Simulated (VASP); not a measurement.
Level of theory: PBE GGA, VASP's PBE PAW potentials (set 64) (plane waves; VASP).

VASP ran on this input.

POSCAR:
```
GaS
1
    3.5932500000     0.0000000000     0.0000000000
   -1.7966250000     3.1118460000     0.0000000000
    0.0000000000     0.0000000000    16.0146600000
Ga S
4 4
Direct
  0.3214550000   0.6391690000   0.3292380000
  0.6590000000   0.3566440000   0.6739050000
  0.6513170000   0.3285570000   0.8289650000
  0.3211040000   0.6425570000   0.1825030000
  0.3386290000   0.6570380000   0.8833730000
  0.7022910000   0.3654960000   0.1098040000
  0.6642850000   0.3593850000   0.3889480000
  0.3419190000   0.6511530000   0.6032650000
```

**KPOINTS**
```
Automatic
0
gamma
5 5 1
0 0 0
```

INCAR:
```
# general
SYSTEM =GaS
PREC   =Accurate
ENCUT  =300
LREAL  =.FALSE.   # projection in real space or not
LASPH  =.TRUE.   # aspherical one-centre terms

# electronic loop
EDIFF  =1E-6   # SCF stop (eV)
NELM   =100
ALGO   =Normal   # blocked Davidson
LMAXMIX=4   # l cut-off of mixed one-centre charges

# smearing
ISMEAR =0
SIGMA  =0.01

# functional
GGA    =PE   # PBE

# ions
ISIF   =2   # forces and stress, cell fixed

# output
LWAVE  =.FALSE.
LCHARG =.FALSE.
```

POTCAR, in this order: Ga_d S (PBE.64 set). Program: vasp_std.

Output of the run:

OSZICAR:
```
       N       E                     dE             d eps       ncg     rms          rms(c)
DAV:   1     0.613393195798E+03    0.61339E+03   -0.26419E+04  1231   0.180E+03
DAV:   2     0.644001199784E+02   -0.54899E+03   -0.53492E+03  1327   0.469E+02
DAV:   3    -0.268820887197E+02   -0.91282E+02   -0.87653E+02  1376   0.155E+02
DAV:   4    -0.333979621731E+02   -0.65159E+01   -0.64602E+01  1548   0.427E+01
DAV:   5    -0.336056597886E+02   -0.20770E+00   -0.20733E+00  1615   0.708E+00    0.140E+01
DAV:   6    -0.325689988430E+02    0.10367E+01   -0.20370E+00  1671   0.210E+01    0.918E+00
DAV:   7    -0.325125017203E+02    0.56497E-01   -0.17978E+00  1421   0.787E+00    0.144E+00
DAV:   8    -0.324954085898E+02    0.17093E-01   -0.42180E-01  1575   0.698E+00    0.176E+00
DAV:   9    -0.324985720907E+02   -0.31635E-02   -0.34727E-02  1439   0.164E+00    0.412E-01
DAV:  10    -0.324975447556E+02    0.10273E-02   -0.89191E-03  1565   0.112E+00    0.435E-01
DAV:  11    -0.324978110776E+02   -0.26632E-03   -0.36185E-03  1311   0.629E-01    0.202E-01
DAV:  12    -0.324979282716E+02   -0.11719E-03   -0.75013E-04  1554   0.203E-01    0.511E-02
DAV:  13    -0.324979357417E+02   -0.74701E-05   -0.95153E-05  1610   0.585E-02    0.444E-02
DAV:  14    -0.324979366499E+02   -0.90816E-06   -0.23849E-05  1559   0.576E-02    0.117E-02
DAV:  15    -0.324979357530E+02    0.89686E-06   -0.12617E-05  1540   0.607E-02    0.428E-03
DAV:  16    -0.324979360907E+02   -0.33764E-06   -0.21977E-06  1023   0.945E-03
   1 F= -.32497936E+02 E0= -.32497936E+02  d E =-.601361E-39
```

OUTCAR:
```
------------------------ aborting loop because EDIFF is reached ----------------------------------------
  FORCE on cell =-STRESS in cart. coord.  units (eV):
  Direction    XX          YY          ZZ          XY          YZ          ZX
  --------------------------------------------------------------------------------------
  Total        7.3648915      3.1767440      5.4118727     -1.5635052     -0.7354680      1.8756298
  in kB       65.8951855     28.4229757     48.4211280    -13.9890000     -6.5803822     16.7816424
  external PRESSURE =      47.5797631 kB  Pullay stress =       0.0000000 kB
  volume of cell :      179.07
      direct lattice vectors                 reciprocal lattice vectors
     3.593250000  0.000000000  0.000000000     0.278299590  0.160676332  0.000000000
    -1.796625000  3.111846000  0.000000000     0.000000000  0.321352663  0.000000000
     0.000000000  0.000000000 16.014660000     0.000000000  0.000000000  0.062442787
  FREE ENERGIE OF THE ION-ELECTRON SYSTEM (eV)
  ---------------------------------------------------
  free  energy   TOTEN  =       -32.4979360907 eV

  energy  without entropy=      -32.4979360907  energy(sigma->0) =      -32.49793609
```
(Selected blocks of OUTCAR.)

At this cut-off the stress carries a Pulay error, which pulls relaxed volumes low.

The structure comes from a computed database's GaS entry; how it stands against other phases isn't given here. The cell was not relaxed at this level, atoms are displaced from their ideal sites.
